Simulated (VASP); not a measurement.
# KBaH3 (Pm-3m) in VASP: notebook, part 2 of 2

VASP 6.6.1. Earlier steps stand in the parts before.

### Step 3. Relaxation of cell and atoms, LDA (cell and atoms relaxed tightly for phonons)

The input, INCAR:

```
SYSTEM = KBaH3
ALGO     = Normal         ! electronic algorithm
EDIFF    = 1E-7           ! SCF threshold, eV
EDIFFG   = -0.001         ! ionic threshold
ENCUT    = 600            ! plane-wave cutoff, eV
IBRION   = 2              ! ionic algorithm
ISIF     = 3              ! what is computed and relaxed
ISMEAR   = 0              ! smearing method
LASPH    = .TRUE.         ! aspherical terms in the spheres
LCHARG   = .FALSE.        ! write CHGCAR
LREAL    = .FALSE.        ! projectors in reciprocal space
LWAVE    = .FALSE.        ! write WAVECAR
NELM     = 60             ! most SCF steps
NSW      = 80             ! ionic steps
PREC     = Accurate       ! precision mode
SIGMA    = 0.01           ! smearing width, eV
```

The input, KPOINTS:

```
k-points
0
G
  6 6 6
  0 0 0
```

The input, POSCAR:

```
KBaH3
1.0
    5.0093507335      0.0000000000      0.0000000000
    0.0000000000      5.0093507335      0.0000000000
    0.0000000000      0.0000000000      5.0093507335
K Ba H
1 1 3
Direct
    0.0000000000      0.0000000000      0.0000000000
    0.5000000000      0.5000000000      0.5000000000
    0.5000000000      0.5000000000      0.0000000000
    0.5000000000      0.0000000000      0.5000000000
    0.0000000000      0.5000000000      0.5000000000
```

Potentials or basis: VASP PAW LDA potentials, release 64 (K_sv, Ba_sv, H).

On the command line:

```bash
cat potpaw_LDA.64/K_sv/POTCAR potpaw_LDA.64/Ba_sv/POTCAR potpaw_LDA.64/H/POTCAR > POTCAR
mpirun -np 1 vasp_std > vasp.out
```

OUTCAR:

```text
SYSTEM = KBaH3
   EDIFF = 1E-7
   EDIFFG = -0.001
   ENCUT = 600
   IBRION = 2
   ISIF = 3
   ISMEAR = 0
   LASPH = .TRUE.
   LREAL = .FALSE.
   NELM = 60
   NSW = 80
   PREC = Accurate

 ion  position               nearest neighbor table
   1  0.000  0.000  0.000-
   2  0.500  0.500  0.500-   3 2.50   4 2.50   5 2.50   3 2.50   4 2.50   5 2.50
   3  0.500  0.500  0.000-   2 2.50   2 2.50
   4  0.500  0.000  0.500-   2 2.50   2 2.50
   5  0.000  0.500  0.500-   2 2.50   2 2.50

  LATTYP: Found a simple cubic cell.
 ALAT       =     5.0093507335

  Lattice vectors:

 A1 = (   5.0093507335,   0.0000000000,   0.0000000000)
 A2 = (   0.0000000000,   5.0093507335,   0.0000000000)
 A3 = (   0.0000000000,   0.0000000000,   5.0093507335)

Analysis of symmetry for initial positions (statically):
=====================================================================
 Subroutine PRICEL returns:
 Original cell was already a primitive cell.

 Routine SETGRP: Setting up the symmetry group for a
 simple cubic supercell.

 Subroutine GETGRP returns: Found 48 space group operations
 (whereof 48 operations were pure point group operations)
 out of a pool of 48 trial point group operations.

The static configuration has the point symmetry O_h .

Analysis of symmetry for dynamics (positions and initial velocities):
=====================================================================
 Subroutine PRICEL returns:
 Original cell was already a primitive cell.

 Routine SETGRP: Setting up the symmetry group for a
 simple cubic supercell.

 Subroutine GETGRP returns: Found 48 space group operations
 (whereof 48 operations were pure point group operations)
 out of a pool of 48 trial point group operations.

The dynamic configuration has the point symmetry O_h .

 Subroutine INISYM returns: Found 48 space group operations
 (whereof 48 operations are pure point group operations),
 and found     1 'primitive' translations

----------------------------------------------------------------------------------------

                                     Primitive cell

  volume of cell :     125.7026

  direct lattice vectors                    reciprocal lattice vectors
     5.009350733  0.000000000  0.000000000     0.199626669  0.000000000  0.000000000
     0.000000000  5.009350733  0.000000000     0.000000000  0.199626669  0.000000000
     0.000000000  0.000000000  5.009350733     0.000000000  0.000000000  0.199626669

  length of vectors
     5.009350733  5.009350733  5.009350733     0.199626669  0.199626669  0.199626669

  position of ions in fractional coordinates (direct lattice)
     0.000000000  0.000000000  0.000000000
     0.500000000  0.500000000  0.500000000
     0.500000000  0.500000000  0.000000000
     0.500000000  0.000000000  0.500000000
     0.000000000  0.500000000  0.500000000

  ion indices of the primitive-cell ions
   primitive index   ion index
                 1           1
                 2           2
                 3           3
                 4           4
                 5           5

----------------------------------------------------------------------------------------

 KPOINTS: k-points

Automatic generation of k-mesh.
 Grid dimensions read from file:
 generate k-points for:    6    6    6

 Generating k-lattice:

  Cartesian coordinates                     Fractional coordinates (reciprocal lattice)
     0.033271111  0.000000000  0.000000000     0.166666667  0.000000000  0.000000000
     0.000000000  0.033271111  0.000000000     0.000000000  0.166666667  0.000000000
     0.000000000  0.000000000  0.033271111     0.000000000  0.000000000  0.166666667

  Length of vectors
     0.033271111  0.033271111  0.033271111

  Shift w.r.t. Gamma in fractional coordinates (k-lattice)
     0.000000000  0.000000000  0.000000000

 Subroutine IBZKPT returns following result:
 ===========================================

 Found     20 irreducible k-points:

 Following reciprocal coordinates:
            Coordinates               Weight
  0.000000  0.000000  0.000000      1.000000
  0.166667  0.000000  0.000000      6.000000
  0.333333  0.000000  0.000000      6.000000
  0.500000  0.000000  0.000000      3.000000
  0.166667  0.166667  0.000000     12.000000
  0.333333  0.166667  0.000000     24.000000
[... 12 lines left out ...]
  0.500000  0.500000  0.333333      6.000000
  0.500000  0.500000  0.500000      1.000000
   k-points           NKPTS =     20   k-points in BZ     NKDIM =     20   number of bands    NBANDS=     15
   number of dos      NEDOS =    301   number of ions     NIONS =      5
   total plane-waves  NPLWV =  64000
   dimension x,y,z NGX =    40 NGY =   40 NGZ =   40
   dimension x,y,z NGXF=    80 NGYF=   80 NGZF=   80
   ions per type =               1   1   3
   NGX,Y,Z   is equivalent  to a cutoff of  13.27, 13.27, 13.27 a.u.
   NGXF,Y,Z  is equivalent  to a cutoff of  26.55, 26.55, 26.55 a.u.
 SYSTEM =  KBaH3
   PREC   = accura    normal or accurate (medium, high low for compatibility)
   ISTART =      0    job   : 0-new  1-cont  2-samecut
   ICHARG =      2    charge: 1-file 2-atom 10-const
   ISPIN  =      1    spin polarized calculation?
   LNONCOLLINEAR =      F non collinear calculations
   LSORBIT =      F    spin-orbit coupling
   LASPH  =      T    aspherical Exc in radial PAW
   ENCUT  =  600.0 eV  44.10 Ry    6.64 a.u.  10.00 10.00 10.00*2*pi/ulx,y,z
   NELM   =     60;   NELMIN=  2; NELMDL= -5     # of ELM steps
   EDIFF  = 0.1E-06   stopping-criterion for ELM
   LREAL  =      F    real-space projection
   EDIFFG = -.1E-02   stopping-criterion for IOM
   NSW    =     80    number of steps for IOM
   IBRION =      2    ionic relax: 0-MD 1-quasi-New 2-CG
   NFREE  =      1    steps in history (QN), initial steepest desc. (CG)
   ISIF   =      3    stress and relaxation
   ISYM   =      2    0-nonsym 1-usesym 2-fastsym
   POTIM  = 0.5000    time-step for ionic-motion
   TEBEG  =    0.0;   TEEND  =   0.0 temperature during run
   PSTRESS=    0.0 pullay stress
   NELECT =      22.0000    total number of electrons
   NUPDOWN=      -1.0000    fix difference up-down
   EMIN   =  10.00;   EMAX   =-10.00  energy-range for DOS
   EFERMI =   0.00;   METHOD = LEGACY
   ISMEAR =     0;   SIGMA  =   0.01  broadening in eV -4-tet -1-fermi 0-gaus
   EFERMI_NEDOS =   21; number of points for ismear=-14 and -15
   IALGO  =     38    algorithm
   IMIX   =      4    mixing-type and parameters
     AMIX     =   0.40;   BMIX     =  1.00
     AMIX_MAG =   1.60;   BMIX_MAG =  1.00
  volume/ion in A,a.u.               =      25.14       169.66
  Fermi-wavevector in a.u.,A,eV,Ry     =   0.915730  1.730479 11.409330  0.838562
  Thomas-Fermi vector in A             =   2.040505
   LORBIT       =      0    0 simple, 1 ext, 2 COOP (PROOUT), +10 PAW based schemes
   GGA     = CA    functional components
   LHFCALC =     F    Hartree Fock is set to
   AEXX    =    0.0000 exact exchange contribution
   IVDW    =     0    specifies the selected vdW correction
   LEPSILON=     F    determine dielectric tensor
   LRPA    =     F    only Hartree local field effects (RPA)
 conjugate gradient relaxation of ions
 non-spin polarized calculation
 Gauss-broadening in eV      SIGMA  =   0.01
  energy-cutoff  :      600.00
  volume of cell :      125.70
 maximum number of plane-waves:      4224
   NGX = 21   NGY = 21   NGZ = 21

--------------------------------------- Ionic step        1  -------------------------------------------

 number of electron      22.0000000 magnetization

 Free energy of the ion-electron system (eV)
  ---------------------------------------------------
  ext. energy  EPLUGINS =         0.00000000
  ---------------------------------------------------
  free energy    TOTEN  =       -14.70755094 eV

  energy without entropy =      -14.70755094  energy(sigma->0) =      -14.70755094

------------------------ aborting loop because EDIFF is reached ----------------------------------------

  FORCE on cell =-STRESS in cart. coord.  units (eV):
  Direction    XX          YY          ZZ          XY          YZ          ZX
  --------------------------------------------------------------------------------------
  -------------------------------------------------------------------------------------
  Total        0.1814660      0.1814660      0.1814660      0.0000000     -0.0000000     -0.0000000
  in kB        2.3129243      2.3129243      2.3129243      0.0000000     -0.0000000     -0.0000000
  external PRESSURE =       2.3129243 kB  Pullay stress =       0.0000000 kB
[... 63 lines left out ...]
  energy  without entropy=      -14.7082901365  energy(sigma->0) =      -14.70829014

--------------------------------------- Ionic step        3  -------------------------------------------

 number of electron      22.0000000 magnetization

 Free energy of the ion-electron system (eV)
  ---------------------------------------------------
  ext. energy  EPLUGINS =         0.00000000
  ---------------------------------------------------
  free energy    TOTEN  =       -14.70861862 eV

  energy without entropy =      -14.70861862  energy(sigma->0) =      -14.70861862

 E-fermi :  -1.0724     XC(G=0):  -7.3254

 val. band max:       -1.1740942046   @ k =   0.5000   0.5000   0.5000
 cond. band min:       0.3359937030   @ k =   0.5000   0.5000   0.0000
 fundamental gap:      1.5100879077
 Fermi energy:        -1.0723760988

 k-point     1 :       0.0000    0.0000    0.0000
  band No.  band energies     occupation
      1     -31.3708      2.00000
      2     -27.1749      2.00000
      3     -15.0628      2.00000
      4     -15.0628      2.00000
      5     -15.0628      2.00000
      6     -12.4370      2.00000
      7     -12.4370      2.00000
      8     -12.4370      2.00000
      9      -3.8242      2.00000
     10      -2.5697      2.00000
     11      -2.5697      2.00000
     12       3.8011      0.00000
     13       3.8011      0.00000
     14       3.8011      0.00000
     15       4.1996      0.00000
[... 372 lines left out ...]
  FREE ENERGIE OF THE ION-ELECTRON SYSTEM (eV)
  ---------------------------------------------------
  free  energy   TOTEN  =       -14.7086186243 eV

  energy  without entropy=      -14.7086186243  energy(sigma->0) =      -14.70861862

 reached required accuracy - stopping structural energy minimisation
```

It took 1.9 min on 1 thread of Intel Xeon Platinum 8375C at 2.90GHz (Ice Lake), shared host; peak memory 0.23 GiB.

What came out:

```
Free energy                            : -14.7086 eV
Relaxed volume                         : 25.44 Å³/atom
Relaxed cell                           : a = 5.029 Å, b = 5.029 Å, c = 5.029 Å, α = 90.00°, β = 90.00°, γ = 90.00°
Space group after relaxing (to 0.05 Å) : Pm-3m (No. 221)
Energy gained by relaxing              : 0.2 meV/atom
Ionic steps                            : 3
Pressure after relaxing                : 0.0 GPa
Band gap on the k mesh                 : 1.51 eV, indirect (least direct gap 1.59 eV)
```

Step by step:
| step | energy change (eV) | largest force (eV/Å) | pressure (GPa) | volume (Å³) |
| --- | --- | --- | --- | --- |
| 1 | 0.0000 | 0.0000 | 0.23 | 125.70 |
| 2 | -0.0007 | 0.0000 | 0.13 | 126.36 |
| 3 | -0.0011 | 0.0000 | 0.00 | 127.19 |

Final structure:
```
K Ba H
1.0
     5.02901    0.00000    0.00000
     0.00000    5.02901    0.00000
     0.00000    0.00000    5.02901
K Ba H
1 1 3
Direct
  0.00000 0.00000 0.00000
  0.50000 0.50000 0.50000
  0.50000 0.50000 0.00000
  0.50000 0.00000 0.50000
  0.00000 0.50000 0.50000
```

Caveat: spin-orbit coupling is left out, which moves the levels of the heavy elements. A k mesh can miss the band edges.
